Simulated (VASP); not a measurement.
Here is the system:

```xyz
3
Lattice="0.0000 2.5592 2.5592 2.5592 0.0000 2.5592 2.5592 2.5592 0.0000" Properties=species:S:1:pos:R:3 pbc="T T T"
Zr     0.0000     0.0000     0.0000
O      1.2796     1.2796     1.2796
O      3.8388     3.8388     3.6888
```

All values below come from PBE GGA, VASP's PBE PAW potentials (set 64) (plane waves; VASP 6.6.1). Settings: 600 eV cut-off, 8×8×8 Γ-centred mesh, Gaussian smearing of 0.050 eV, potentials Zr_sv O.

Question: Give the force on each atom (eV/Å).

Answer: 
```
atom     Fx     Fy      Fz
----  -----  -----  ------
Zr1   0.000  0.000  -0.320
O2    0.000  0.000  -1.194
O3    0.000  0.000   1.514
```

Question: Give the stress tensor in GPa (positive for a compressed cell).

Answer: 
```
 0.78  -4.48   0.00
-4.48   0.78   0.00
 0.00   0.00   2.67
```
The pressure is its mean diagonal, 1.41 GPa.

The compound is ZrO2 in the fluorite structure, the high-temperature cubic form, which is unstable at 0 K; the monoclinic form is the stable one. This cell was strained or had an atom moved on purpose.
